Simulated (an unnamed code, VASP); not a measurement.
# Cross-check of Pd (Pd(111) film of 5 layers) between VASP and the unnamed code

One calculation is typed for both programs; each brings its own data sets. How far apart do they land? The cell is taken from a series of runs on this material, whose earlier steps may have relaxed, scaled, displaced or heated it; both programs get it as it stands.

Method: plane waves, with VASP 6.6.1 beside it; PBEsol, in the unnamed code.

### 1. Set-up

The cell holds 5 atoms: 5 Pd. Cell: a = 2.699 Å, b = 2.699 Å, c = 41.767 Å, α = 90.0°, β = 90.0°, γ = 120.0°. It derives from Pd. Vacuum lies along c.

### 2. VASP: zone-centre phonons, PBEsol

Second derivatives magnify differences that forces hide, and they need a tight electronic threshold.

Lines of VASP's logs that name or quote its potential files are left out.

INCAR reads:

```
SYSTEM = Pd
PREC = Accurate
ENCUT = 500
EDIFF = 1E-08
NELM = 120
ISMEAR = 1
SIGMA = 0.2
LREAL = .FALSE.
ALGO = Normal
GGA = PS
NBANDS = 31
LASPH = .TRUE.
LORBIT = 11
LWAVE = .FALSE.
LCHARG = .FALSE.
ISIF = 2
IBRION = 8
GGA_COMPAT = .FALSE.
NELMDL = -8
KPAR = 2
```

POSCAR reads:

```
Pd
1.0
    2.6994803186     -0.0000028330      0.0000000000
   -1.3497377058      2.3378199494      0.0000000000
    0.0000000000      0.0000000000     41.7671398593
Pd
5
Direct
    0.9999999999      1.0000000000      0.1307380509
    0.3333333333      0.6666666666      0.1851046513
    0.6666666666      0.3333333333      0.2392259809
    0.9999999999      1.0000000000      0.2933473104
    0.3333333333      0.6666666666      0.3477139108
```

KPOINTS reads:

```
Automatic mesh
0
Gamma
6 6 1
0 0 0
```

Potentials, in the order of the species: Pd (PBE family, release 64).

On the command line:

```console
$ mpirun -np 2 vasp_std
```

Numbers of over 12 decimals in the logs are rounded to 6 here.

Output:

```text
[banner, memory and clock lines left out]
running    2 mpi-ranks, on    1 nodes
 distrk:  each k-point on    1 cores,    2 groups
 distr:  one band on    1 cores,    1 groups

 POSCAR found type information on POSCAR Pd
 POSCAR found :  1 types and       5 ions
|                                                                             |
|               ----> ADVICE to this user running VASP <----                  |
|                                                                             |
|     You enforced a specific xc type in the INCAR file but a different       |
|     [... a line on the potential file left out ...]
|     I HOPE YOU KNOW WHAT YOU ARE DOING!                                     |
|                                                                             |

 LDA part: xc-table for (Slater+PW92), standard interpolation
 POSCAR, INCAR and KPOINTS ok, starting setup
 FFT: planning ... GRIDC
 FFT: planning ... GRID_SOFT
 FFT: planning ... GRID
 WAVECAR not read
 entering main loop
       N       E                     dE             d eps       ncg     rms          rms(c)
DAV:   1     0.335296649476E+03    0.33530E+03   -0.20890E+04   434   0.128E+03
DAV:   2    -0.146852950173E+02   -0.34998E+03   -0.33845E+03   588   0.281E+02
DAV:   3    -0.300137647335E+02   -0.15328E+02   -0.14380E+02   498   0.597E+01
DAV:   4    -0.303770170705E+02   -0.36325E+00   -0.35184E+00   601   0.910E+00
DAV:   5    -0.304003278543E+02   -0.23311E-01   -0.18628E-01   522   0.128E+00
DAV:   6    -0.304018618186E+02   -0.15340E-02   -0.15135E-02   619   0.269E-01
DAV:   7    -0.304019335826E+02   -0.71764E-04   -0.71721E-04   538   0.409E-02
DAV:   8    -0.304019378024E+02   -0.42198E-05   -0.42196E-05   555   0.880E-03    0.184E+01
DAV:   9    -0.288660758344E+02    0.15359E+01   -0.61281E+00   469   0.183E+01    0.103E+01
DAV:  10    -0.382641493074E+02   -0.93981E+01   -0.44216E+01   500   0.617E+01    0.228E+01
DAV:  11    -0.299149438496E+02    0.83492E+01   -0.33695E+01   485   0.342E+01    0.105E+01
DAV:  12    -0.285460946270E+02    0.13688E+01   -0.40360E+00   483   0.207E+01    0.165E+00
DAV:  13    -0.285539936207E+02   -0.78990E-02   -0.42713E-01   476   0.474E+00    0.198E+00
DAV:  14    -0.285339984544E+02    0.19995E-01   -0.95100E-02   506   0.245E+00    0.720E-01
[...]
DAV:  32    -0.285306832963E+02   -0.98163E-06   -0.10772E-07   460   0.271E-03    0.123E-03
DAV:  33    -0.285306837682E+02   -0.47196E-06   -0.27126E-08   347   0.122E-03    0.765E-04
DAV:  34    -0.285306841879E+02   -0.41969E-06   -0.75041E-09   311   0.387E-04    0.224E-04
DAV:  35    -0.285306843779E+02   -0.19000E-06   -0.29223E-09   317   0.213E-04    0.105E-04
DAV:  36    -0.285306844619E+02   -0.83955E-07   -0.80911E-10   295   0.115E-04    0.181E-05
DAV:  37    -0.285306845180E+02   -0.56148E-07   -0.49060E-10   301   0.727E-05    0.226E-05
DAV:  38    -0.285306845451E+02   -0.27122E-07   -0.11159E-10   294   0.596E-05    0.268E-05
DAV:  39    -0.285306845525E+02   -0.73342E-08    0.73470E-11   301   0.305E-05
   1 F= -.28530685E+02 E0= -.28522539E+02  d E =-.244362E-01
 Linear response reoptimize wavefunctions to high precision
DAV:   1    -0.285306845588E+02   -0.63183E-08    0.10990E-10   294   0.397E-05
[...]
RMM:  12    -0.236344151007E+00    0.31656E-06   -0.12953E-08  1954   0.217E-04    0.170E-04
RMM:  13    -0.236343820031E+00    0.33098E-06   -0.26891E-08  1946   0.672E-05    0.115E-04
RMM:  14    -0.236343670213E+00    0.14982E-06   -0.12321E-08  1972   0.439E-05    0.409E-05
RMM:  15    -0.236343656885E+00    0.13329E-07   -0.50058E-09  1991   0.129E-05    0.165E-05
RMM:  16    -0.236343651205E+00    0.56798E-08    0.15878E-09  1923   0.672E-06    0.746E-06
 first order change of Fermi-energy   0.18850E-03
 force on displaced ion       1 direction 1 :  -0.675  -0.000   0.002
 Linear response progress:
  Degree of freedom:   2/  6
       N       E                     dE             d eps       ncg     rms          rms(c)
RMM:   1    -0.314739897558E+00   -0.31474E+00   -0.25361E-01   692   0.289E+00
RMM:   2    -0.312650440090E+00    0.20895E-02   -0.43208E-03   654   0.398E-01    0.232E-01
RMM:   3    -0.382843945909E+00   -0.70194E-01   -0.51377E-03   702   0.357E-01    0.298E+00
RMM:   4    -0.314848899486E+00    0.67995E-01   -0.31755E-03   693   0.258E-01    0.487E-01
RMM:   5    -0.314970508894E+00   -0.12161E-03   -0.15255E-03   690   0.200E-01    0.549E-01
RMM:   6    -0.313692033222E+00    0.12785E-02   -0.11333E-03   686   0.176E-01    0.334E-01
RMM:   7    -0.313168378706E+00    0.52365E-03   -0.55317E-04   675   0.123E-01    0.101E-01
RMM:   8    -0.313074315764E+00    0.94063E-04   -0.14478E-05   675   0.191E-02    0.235E-02
RMM:   9    -0.313056044047E+00    0.18272E-04   -0.94636E-06   687   0.164E-02    0.257E-02
RMM:  10    -0.312989326150E+00    0.66718E-04   -0.32709E-06   680   0.988E-03    0.385E-03
RMM:  11    -0.312972871333E+00    0.16455E-04   -0.14591E-07   685   0.200E-03    0.904E-04
RMM:  12    -0.312971981959E+00    0.88937E-06   -0.10611E-07   693   0.517E-04    0.784E-04
RMM:  13    -0.312972834833E+00   -0.85287E-06   -0.18900E-07   711   0.432E-04    0.234E-04
RMM:  14    -0.312974995711E+00   -0.21609E-05   -0.31950E-07   714   0.271E-04    0.431E-04
[...]
RMM:   7    -0.235743602060E+00    0.36802E-04   -0.65023E-06  1941   0.125E-02    0.205E-02
RMM:   8    -0.235719859916E+00    0.23742E-04   -0.35436E-06  1944   0.982E-03    0.149E-02
RMM:   9    -0.235711786561E+00    0.80734E-05   -0.20360E-06  1906   0.703E-03    0.694E-04
RMM:  10    -0.235708740975E+00    0.30456E-05   -0.51812E-07  1911   0.149E-03    0.499E-04
RMM:  11    -0.235707473151E+00    0.12678E-05   -0.23102E-08  1934   0.505E-04    0.411E-04
RMM:  12    -0.235705055750E+00    0.24174E-05   -0.35674E-08  1919   0.264E-04    0.220E-04
RMM:  13    -0.235703431382E+00    0.16244E-05   -0.97938E-08  1936   0.160E-04    0.612E-05
RMM:  14    -0.235703473172E+00   -0.41790E-07   -0.95775E-08  1917   0.592E-05    0.353E-05
RMM:  15    -0.235703432729E+00    0.40442E-07   -0.16538E-08  1960   0.136E-05    0.106E-05
RMM:  16    -0.235703401358E+00    0.31372E-07   -0.88572E-09  2018   0.770E-06    0.297E-06
RMM:  17    -0.235703403607E+00   -0.22498E-08   -0.32041E-09  1919   0.441E-06    0.127E-06
 first order change of Fermi-energy  -0.46220E-05
 force on displaced ion       2 direction 1 :  -2.066   0.001   0.001
 Linear response progress:
  Degree of freedom:   4/  6
       N       E                     dE             d eps       ncg     rms          rms(c)
RMM:   1    -0.316973425075E+00   -0.31697E+00   -0.27563E-01   712   0.299E+00
RMM:   2    -0.309148408067E+00    0.78250E-02   -0.40260E-03   654   0.405E-01    0.207E-01
RMM:   3    -0.310651928540E+00   -0.15035E-02   -0.42394E-04   665   0.109E-01    0.430E-01
RMM:   4    -0.311956579743E+00   -0.13047E-02   -0.47354E-04   695   0.999E-02    0.584E-01
RMM:   5    -0.310570340730E+00    0.13862E-02   -0.14428E-03   738   0.194E-01    0.443E-01
RMM:   6    -0.309991366860E+00    0.57897E-03   -0.82864E-04   724   0.143E-01    0.184E-01
RMM:   7    -0.309644833440E+00    0.34653E-03   -0.27460E-04   674   0.863E-02    0.180E-02
RMM:   8    -0.309585954347E+00    0.58879E-04   -0.59342E-06   656   0.134E-02    0.239E-02
RMM:   9    -0.309566810520E+00    0.19144E-04   -0.49249E-06   681   0.119E-02    0.296E-02
RMM:  10    -0.309534780638E+00    0.32030E-04   -0.26691E-06   674   0.872E-03    0.597E-03
RMM:  11    -0.309528855350E+00    0.59253E-05   -0.27162E-07   676   0.197E-03    0.520E-04
RMM:  12    -0.309526145686E+00    0.27097E-05   -0.47234E-07   684   0.346E-04    0.503E-04
RMM:  13    -0.309524060211E+00    0.20855E-05   -0.65055E-07   685   0.163E-04    0.296E-04
RMM:  14    -0.309523756989E+00    0.30322E-06   -0.66241E-07   708   0.615E-05    0.536E-05
RMM:  15    -0.309523792034E+00   -0.35045E-07   -0.14368E-07   709   0.360E-05    0.179E-05
RMM:  16    -0.309523806523E+00   -0.14489E-07   -0.16106E-07   727   0.396E-05    0.206E-05
RMM:  17    -0.309523801387E+00    0.51367E-08   -0.15870E-07   719   0.239E-05    0.278E-05
RMM:  18    -0.309523800267E+00    0.11196E-08   -0.52252E-08   730   0.196E-05    0.595E-06
 first order change of Fermi-energy  -0.89426E-01
 force on displaced ion       2 direction 3 :  -0.000   0.000 -11.379
 Linear response progress:
  Degree of freedom:   5/  6
       N       E                     dE             d eps       ncg     rms          rms(c)
RMM:   1    -0.238609871113E+00   -0.23861E+00   -0.23712E-01  1337   0.269E+00
RMM:   2    -0.237070775868E+00    0.15391E-02   -0.31766E-03  1210   0.341E-01    0.113E-01
RMM:   3    -0.236544049733E+00    0.52673E-03   -0.32592E-04  1196   0.898E-02    0.586E-02
RMM:   4    -0.236229492520E+00    0.31456E-03   -0.46259E-04  1291   0.935E-02    0.354E-02
RMM:   5    -0.236217448150E+00    0.12044E-04   -0.16869E-05  1228   0.221E-02    0.247E-02
RMM:   6    -0.236189205565E+00    0.28243E-04   -0.61380E-06  1235   0.126E-02    0.209E-02
RMM:   7    -0.236072736700E+00    0.11647E-03   -0.10713E-05  1281   0.153E-02    0.540E-03
RMM:   8    -0.236058993992E+00    0.13743E-04   -0.37418E-06  1210   0.824E-03    0.407E-04
RMM:   9    -0.236055667649E+00    0.33263E-05   -0.72204E-06  1265   0.168E-03    0.394E-04
RMM:  10    -0.236051522150E+00    0.41455E-05    0.20969E-06  1231   0.469E-04    0.883E-05
RMM:  11    -0.236050543282E+00    0.97887E-06   -0.29591E-07  1282   0.127E-04    0.465E-05
RMM:  12    -0.236050535454E+00    0.78282E-08   -0.16035E-07  1263   0.498E-05    0.567E-06
RMM:  13    -0.236050508754E+00    0.26700E-07   -0.58298E-08  1304   0.146E-05    0.402E-06
RMM:  14    -0.236050502965E+00    0.57890E-08    0.66268E-10  1198   0.655E-06    0.177E-06
 first order change of Fermi-energy  -0.33880E-02
 force on displaced ion       3 direction 1 :  -2.167   0.000   0.000
 Linear response progress:
  Degree of freedom:   6/  6
       N       E                     dE             d eps       ncg     rms          rms(c)
RMM:   1    -0.314281199495E+00   -0.31428E+00   -0.23982E-01   771   0.284E+00
RMM:   2    -0.309220806098E+00    0.50604E-02   -0.38927E-03   655   0.388E-01    0.206E-01
RMM:   3    -0.312378194122E+00   -0.31574E-02   -0.58587E-04   675   0.115E-01    0.635E-01
RMM:   4    -0.309531581306E+00    0.28466E-02   -0.11738E-04   668   0.495E-02    0.184E-01
RMM:   5    -0.310278574984E+00   -0.74699E-03   -0.12797E-03   829   0.184E-01    0.288E-01
RMM:   6    -0.309718864156E+00    0.55971E-03   -0.60601E-04   747   0.125E-01    0.641E-02
RMM:   7    -0.309695736100E+00    0.23128E-04   -0.28043E-05   681   0.271E-02    0.654E-02
RMM:   8    -0.309642650044E+00    0.53086E-04   -0.15261E-05   681   0.200E-02    0.304E-02
RMM:   9    -0.309614102729E+00    0.28547E-04   -0.39301E-06   666   0.110E-02    0.278E-02
RMM:  10    -0.309586957344E+00    0.27145E-04   -0.23651E-06   673   0.796E-03    0.146E-02
RMM:  11    -0.309579043271E+00    0.79141E-05    0.62535E-08   681   0.204E-03    0.154E-03
RMM:  12    -0.309576197061E+00    0.28462E-05    0.14071E-06   689   0.490E-04    0.577E-04
RMM:  13    -0.309573938369E+00    0.22587E-05    0.92242E-07   695   0.165E-04    0.802E-05
RMM:  14    -0.309573799959E+00    0.13841E-06    0.89298E-08   703   0.779E-05    0.265E-05
RMM:  15    -0.309573829767E+00   -0.29808E-07    0.10178E-07   706   0.480E-05    0.626E-05
RMM:  16    -0.309573797963E+00    0.31804E-07    0.41022E-08   731   0.458E-05    0.121E-05
RMM:  17    -0.309573810028E+00   -0.12066E-07    0.31409E-08   730   0.283E-05    0.168E-05
RMM:  18    -0.309573815509E+00   -0.54809E-08    0.15829E-08   728   0.224E-05    0.462E-06
 first order change of Fermi-energy  -0.69610E-03
 force on displaced ion       3 direction 3 :  -0.000   0.000 -11.208
 Linear response finished
```

Hardware: 2 MPI ranks of Intel Xeon Platinum 8488C (Sapphire Rapids), shared host.

[end of part 1 of 3]

[Lines on the potential files, build, host, timing and source positions are cut from VASP's logs without a mark.]

[Logs are printed without paths, hosts, clocks, repeated set-up lines and the standing remarks that a program may print on its own settings, such as how far it seeks lower states.]

[Hosts, paths, dates, database ids (printed as entryN), source tags and the programs' standing remarks are cut or masked in the printed files.]

[VASP runs that did not converge can be left out without a line of their own.]
